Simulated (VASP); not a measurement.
These are PBE GGA, VASP's PBE PAW potentials (set 64) (plane waves; VASP 6.6.1) values and carry that method's errors.

A VASP calculation is set up with these files.

KPOINTS:
```
Automatic mesh
0
Gamma
7 7 7
```

### INCAR
```
# general
SYSTEM  = HgS
PREC    = Accurate
ENCUT   = 520
LREAL   = .FALSE.
LASPH   = .TRUE.   # aspherical one-centre terms

# electronic loop
EDIFF   = 1E-6   # SCF stop (eV)
NELM    = 100
ALGO    = Normal   # blocked Davidson
LMAXMIX = 6

# smearing
ISMEAR  = 0   # Gaussian
SIGMA   = 0.05

# functional
GGA     = PE

# ions
IBRION  = 2   # conjugate gradients
NSW     = 60   # most ionic steps
ISIF    = 3
EDIFFG  = -0.01   # ionic stop

# output
LWAVE   = .FALSE.
LCHARG  = .FALSE.
```

POSCAR:
```
HgS
1
    0.0000000000     2.9250000000     2.9250000000
    2.9250000000     0.0000000000     2.9250000000
    2.9250000000     2.9250000000     0.0000000000
Hg S
1 1
Direct
  0.0000000000   0.0000000000   0.0000000000
  0.2500000000   0.2500000000   0.2500000000
```

POTCAR, in this order: Hg S (PBE.64 set). Program: vasp_std.

Output of the run:

File OUTCAR:
```
 ion  position               nearest neighbor table
   1  0.000  0.000  0.000-   2 2.53   2 2.53   2 2.53   2 2.53
   2  0.250  0.250  0.250-   1 2.53   1 2.53   1 2.53   1 2.53
  LATTYP: Found a face centered cubic cell.
 ALAT       =     5.8500000000
 Subroutine PRICEL returns:
 Original cell was already a primitive cell.
 Subroutine GETGRP returns: Found 24 space group operations
The static configuration has the point symmetry T_d .
The dynamic configuration has the point symmetry T_d .
 Subroutine INISYM returns: Found 24 space group operations
 Subroutine IBZKPT returns following result:
 Found     20 irreducible k-points:

 Following reciprocal coordinates:
            Coordinates               Weight
  0.000000  0.000000  0.000000      1.000000
  0.142857  0.000000  0.000000      8.000000
  0.285714  0.000000  0.000000      8.000000
  0.428571  0.000000  0.000000      8.000000
  0.142857  0.142857  0.000000      6.000000
  0.285714  0.142857  0.000000     24.000000
  0.428571  0.142857  0.000000     24.000000
 -0.428571  0.142857  0.000000     24.000000
 -0.285714  0.142857  0.000000     24.000000
...
```

**OSZICAR**
```
       N       E                     dE             d eps       ncg     rms          rms(c)
DAV:   1     0.120757192271E+03    0.12076E+03   -0.90115E+03   520   0.127E+03
DAV:   2     0.911486139057E-01   -0.12067E+03   -0.11315E+03   580   0.290E+02
DAV:   3    -0.491116780231E+01   -0.50023E+01   -0.49805E+01   630   0.623E+01
DAV:   4    -0.495004586750E+01   -0.38878E-01   -0.38872E-01   580   0.565E+00
DAV:   5    -0.495065080731E+01   -0.60494E-03   -0.60494E-03   625   0.692E-01    0.111E+01
DAV:   6    -0.450898380366E+01    0.44167E+00   -0.93205E-01   770   0.152E+01    0.833E+00
DAV:   7    -0.450115638155E+01    0.78274E-02   -0.19866E-01   535   0.371E+00    0.368E+00
DAV:   8    -0.449913772377E+01    0.20187E-02   -0.23681E-02   570   0.232E+00    0.317E-01
DAV:   9    -0.449876912842E+01    0.36860E-03   -0.35999E-03   610   0.105E+00    0.115E-01
DAV:  10    -0.449877018154E+01   -0.10531E-05   -0.29907E-04   560   0.250E-01    0.659E-02
DAV:  11    -0.449877516516E+01   -0.49836E-05   -0.28476E-05   595   0.451E-02    0.695E-02
DAV:  12    -0.449877532715E+01   -0.16199E-06   -0.53314E-06   545   0.206E-02
   1 F= -.44987753E+01 E0= -.44986629E+01  d E =-.449878E+01
       N       E                     dE             d eps       ncg     rms          rms(c)
DAV:   1    -0.618744733098E+01   -0.16887E+01   -0.36447E+01   530   0.805E+01    0.135E+01
DAV:   2    -0.476774642852E+01    0.14197E+01   -0.31858E+00   545   0.265E+01    0.503E+00
DAV:   3    -0.458122306268E+01    0.18652E+00   -0.38986E-01   555   0.725E+00    0.482E+00
DAV:   4    -0.454757121030E+01    0.33652E-01   -0.47908E-02   530   0.199E+00    0.134E+00
DAV:   5    -0.454515465991E+01    0.24166E-02   -0.58154E-03   610   0.998E-01    0.143E-01
DAV:   6    -0.454532487087E+01   -0.17021E-03   -0.10023E-03   530   0.330E-01    0.154E-01
DAV:   7    -0.454536772233E+01   -0.42851E-04   -0.42225E-05   585   0.571E-02    0.309E-02
DAV:   8    -0.454536966024E+01   -0.19379E-05   -0.24595E-05   560   0.695E-02    0.603E-03
DAV:   9    -0.454537038742E+01   -0.72718E-06   -0.82589E-07   423   0.788E-03
   2 F= -.45453704E+01 E0= -.45452579E+01  d E =-.465951E-01
       N       E                     dE             d eps       ncg     rms          rms(c)
DAV:   1    -0.469366546348E+01   -0.14830E+00   -0.29447E+00   530   0.219E+01    0.274E+00
DAV:   2    -0.456625390274E+01    0.12741E+00   -0.30751E-01   560   0.883E+00    0.969E-01
DAV:   3    -0.455314152550E+01    0.13112E-01   -0.44895E-02   540   0.229E+00    0.933E-01
DAV:   4    -0.455235909212E+01    0.78243E-03   -0.27341E-03   535   0.636E-01    0.127E-01
DAV:   5    -0.455222518855E+01    0.13390E-03   -0.83361E-04   635   0.458E-01    0.962E-02
DAV:   6    -0.455223823805E+01   -0.13050E-04   -0.96731E-05   565   0.127E-01    0.286E-02
DAV:   7    -0.455223986677E+01   -0.16287E-05   -0.91567E-07   458   0.122E-02    0.216E-02
DAV:   8    -0.455224319868E+01   -0.33319E-05   -0.33672E-06   550   0.201E-02    0.319E-03
DAV:   9    -0.455224325941E+01   -0.60733E-07   -0.12470E-07   285   0.361E-03
   3 F= -.45522433E+01 E0= -.45521308E+01  d E =-.534679E-01
```

OUTCAR:
```
------------------------ aborting loop because EDIFF is reached ----------------------------------------
  FORCE on cell =-STRESS in cart. coord.  units (eV):
  Direction    XX          YY          ZZ          XY          YZ          ZX
  --------------------------------------------------------------------------------------
  Total        0.0114548      0.0114548      0.0114548      0.0000000     -0.0000000     -0.0000000
  in kB        0.3399575      0.3399575      0.3399575      0.0000000     -0.0000000     -0.0000000
  external PRESSURE =       0.3399575 kB  Pullay stress =       0.0000000 kB
  volume of cell :       53.99
      direct lattice vectors                 reciprocal lattice vectors
    -0.000000000  2.999723047  2.999723047    -0.166682054  0.166682054  0.166682054
     2.999723047 -0.000000000  2.999723047     0.166682054 -0.166682054  0.166682054
     2.999723047  2.999723047  0.000000000     0.166682054  0.166682054 -0.166682054
  FREE ENERGIE OF THE ION-ELECTRON SYSTEM (eV)
  ---------------------------------------------------
  free  energy   TOTEN  =        -4.5522432594 eV

  energy  without entropy=       -4.5520183854  energy(sigma->0) =       -4.55213082

 reached required accuracy - stopping structural energy minimisation
```
(Selected blocks of OUTCAR.)

CONTCAR:
```
HgS
   1.00000000000000
    -0.0000000000000000    2.9997230467650757    2.9997230467650757
     2.9997230467650757   -0.0000000000000000    2.9997230467650757
     2.9997230467650757    2.9997230467650757    0.0000000000000000
  Hg              S
     1     1
Direct
     0.0000000000000000    0.0000000000000000    0.0000000000000000
     0.2500000000000000    0.2500000000000000    0.2500000000000000
```

Energy and stress use the plane-wave basis of the starting cell.

The compound is HgS in the zinc blende structure, metacinnabar; cinnabar is the stable form. This run relaxes it. Symmetry was kept, so distortions that lower it aren't found.
